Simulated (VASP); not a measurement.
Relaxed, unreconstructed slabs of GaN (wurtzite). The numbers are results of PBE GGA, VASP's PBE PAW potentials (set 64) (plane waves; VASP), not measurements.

Slab and bulk use different k-meshes, so the surface energy is good to a few per cent at best.

**Question.** Order the faces (110) [24 atoms], (100) [24 atoms] by surface energy, lowest first.

**Answer.** (100) [24 atoms] (1.57 J/m²), (110) [24 atoms] (1.64 J/m²). The two lie so close that their difference is about as large as the uncertainty from the k-meshes: the faces are nearly equal in energy, and the order is only that of these runs.

Runs of the series that failed, ran out of time, didn't relax or are held back are left out, and each face is given by its thickest slab.

The cell is a thin slab with vacuum, built from GaN (wurtzite).
